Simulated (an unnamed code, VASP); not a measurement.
# BeS (honeycomb BeS, 1 layer): VASP beside the unnamed code, part 2 of 2

Wanted: the spread between two codes on one cell, functional and k mesh. The structure shown is the end of the unnamed-code relaxation below.

VASP 6.6.1 and the unnamed code.

So far: The starting structure; the unnamed code: relaxation, PBE; VASP: single point, PBE.

## Step 3: VASP: single point, PBE (continued)

Level of this step: VASP Kohn-Sham DFT of a periodic cell, PBE, VASP PAW PBE potentials, recommended; plane waves and PAW (S, Be) (VASP).

Numbers of over 12 decimals in the logs are rounded to 6 here.

Parts of OUTCAR (step 3):

```text
 ion  position               nearest neighbor table
   1  0.667  0.333  0.500-   2 1.99   2 1.99   2 1.99
   2  0.333  0.667  0.500-   1 1.99   1 1.99   1 1.99

----------------------------------------------------------------------------------------

  volume of cell :     155.0086

  direct lattice vectors                    reciprocal lattice vectors
     3.454354386  0.000000000  0.000000000     0.289489696  0.167136954  0.000000000
    -1.727177193  2.991558652  0.000000000     0.000000000  0.334273907  0.000000000
     0.000000000  0.000000000 15.000000000     0.000000000  0.000000000  0.066666667

 Following reciprocal coordinates:
            Coordinates               Weight
  0.000000  0.000000  0.000000      1.000000
  0.083333  0.000000  0.000000      6.000000
  0.166667  0.000000  0.000000      6.000000
  0.250000  0.000000  0.000000      6.000000
  0.333333  0.000000  0.000000      6.000000
  0.416667  0.000000  0.000000      6.000000
  0.500000  0.000000  0.000000      3.000000
  0.083333  0.083333  0.000000      6.000000
  0.166667  0.083333  0.000000     12.000000
  0.250000  0.083333  0.000000     12.000000
  0.333333  0.083333  0.000000     12.000000
  0.416667  0.083333  0.000000     12.000000
  0.166667  0.166667  0.000000      6.000000
  0.250000  0.166667  0.000000     12.000000
  0.333333  0.166667  0.000000     12.000000
  0.416667  0.166667  0.000000      6.000000
  0.250000  0.250000  0.000000      6.000000
  0.333333  0.250000  0.000000     12.000000
  0.333333  0.333333  0.000000      2.000000
   k-points           NKPTS =     19   k-points in BZ     NKDIM =     19   number of bands    NBANDS=     11
   number of dos      NEDOS =    301   number of ions     NIONS =      2
   total plane-waves  NPLWV =  87808
   dimension x,y,z NGX =    28 NGY =   28 NGZ =  112
   dimension x,y,z NGXF=    56 NGYF=   56 NGZF=  224
   ions per type =               1   1
   NGX,Y,Z   is equivalent  to a cutoff of  13.48, 13.48, 12.41 a.u.
   NGXF,Y,Z  is equivalent  to a cutoff of  26.95, 26.95, 24.83 a.u.
[...]
3      -6.2967      2.00000
      4      -5.5495      2.00000
      5       0.9179      0.00000
      6       1.7498      0.00000
      7       2.0240      0.00000
      8       2.7219      0.00000
      9       3.2594      0.00000
     10       3.5517      0.00000
     11       3.9788      0.00000

 k-point     4 :       0.2500    0.0000    0.0000
  band No.  band energies     occupation
      1     -16.2693      2.00000
      2      -7.3103      2.00000
      3      -5.9223      2.00000
      4      -5.9151      2.00000
      5       1.0933      0.00000
      6       1.8742      0.00000
      7       1.9837      0.00000
      8       3.2437      0.00000
      9       3.3371      0.00000
     10       4.5922      0.00000
     11       5.1545      0.00000

 k-point     5 :       0.3333    0.0000    0.0000
  band No.  band energies     occupation
      1     -16.0007      2.00000
      2      -8.2019      2.00000
      3      -6.2304      2.00000
      4      -5.4677      2.00000
      5       1.0204      0.00000
      6       1.0236      0.00000
      7       2.6842      0.00000
      8       3.7920      0.00000
      9       4.1556      0.00000
     10       6.1845      0.00000
     11       6.2170      0.00000

 k-point     6 :       0.4167    0.0000    0.0000
  band No.  band energies     occupation
      1     -15.7775      2.00000
      2      -8.8257      2.00000
      3      -6.4377      2.00000
      4      -5.0497      2.00000
      5       0.2412      0.00000
      6       0.9312      0.00000
      7       3.6471      0.00000
      8       4.7012      0.00000
      9       5.1795      0.00000
     10       6.0225      0.00000
     11       6.6822      0.00000

------------------------ aborting loop because EDIFF is reached ----------------------------------------

 vacuum level on the upper side and lower side of the slab       (xc-potential included)        -0.051        -0.051

  FORCE on cell =-STRESS in cart. coord.  units (eV):
  Direction    XX          YY          ZZ          XY          YZ          ZX
  --------------------------------------------------------------------------------------
  augment   -17.08984   -17.08984   -17.54518     0.00000     0.00000    -0.00000
  -------------------------------------------------------------------------------------
  Total        0.0006256      0.0006256     -0.0085076      0.0000000      0.0000000      0.0000000
  in kB        0.0064662      0.0064662     -0.0879350      0.0000000      0.0000000      0.0000000
  external PRESSURE =      -0.0250009 kB  Pullay stress =       0.0000000 kB

 VOLUME and BASIS-vectors are now :
 -----------------------------------------------------------------------------
  energy-cutoff  :      520.00
  volume of cell :      155.01
      direct lattice vectors                 reciprocal lattice vectors
     3.454354386  0.000000000  0.000000000     0.289489696  0.167136954  0.000000000
    -1.727177193  2.991558652  0.000000000     0.000000000  0.334273907  0.000000000
     0.000000000  0.000000000 15.000000000     0.000000000  0.000000000  0.066666667

 POSITION                                       TOTAL-FORCE (eV/Angst)
 -----------------------------------------------------------------------------------
      1.72718      0.99719      7.50000        -0.000000      0.000000      0.000000
     -0.00000      1.99437      7.50000         0.000000      0.000000      0.000000
 -----------------------------------------------------------------------------------
    total drift:                               -0.000000      0.000000      0.001462

  FREE ENERGIE OF THE ION-ELECTRON SYSTEM (eV)
  ---------------------------------------------------
  free  energy   TOTEN  =        -9.6061252211 eV

  energy  without entropy=       -9.6061252210  energy(sigma->0) =       -9.60612522

 vacuum level on the upper side and lower side of the slab         1.819         1.818

[... 13 further parts left out ...]
```

## Step 4: Side by side

Known differences besides the potentials themselves: the cutoff is 420 eV in the unnamed code and 520 eV in VASP; the unnamed code's pressure holds a Pulay correction, VASP's none. Total energies have different zeros and are not compared.

Compared:

| quantity | unnamed code | VASP | difference |
| --- | --- | --- | --- |
| pressure (GPa) | 0.00 | 0.00 | 0.00 |
| gap on the k mesh (eV) | 4.476 | 4.498 | -0.022 |

A gap on the mesh is an upper bound, since the band edges may lie between its points. Where the cell holds vacuum, a pressure given here is an average over it and none of the material.

## Step 5: Results

```yaml
difference_in_gap_on_the_k_mesh_single_point_pbe: -0.022 eV
```

The difference in gap on the k mesh is -0.022 eV (single point, PBE), within the 0.08 eV picked in this series as the mark of a large difference. 1 further pair of this series is not shown here. Such differences can come from data sets, numerical settings and the points named under the comparisons, not from the functional's error against experiment.

Wall times of the underlying runs (PBE, BeS, 2 atoms, k-mesh 12×12×1), on shared hosts:

| program | run | cutoff | hardware | wall time |
| --- | --- | --- | --- | --- |
| VASP | SCF | 520 eV | 1 MPI rank of an x86-64 processor (model not recorded) | not given |
| unnamed code | cell relaxation | 420 eV | 2 threads of AMD EPYC 7R43 (Zen 3) | 6.7 s |

[Lines on the potential files, build, host, timing and source positions are cut from VASP's logs without a mark.]

[Logs are printed without paths, hosts, clocks, repeated set-up lines and the standing remarks that a program may print on its own settings, such as how far it seeks lower states.]

[Hosts, paths, dates, database ids (printed as entryN), source tags and the programs' standing remarks are cut or masked in the printed files.]

[VASP runs that did not converge can be left out without a line of their own.]
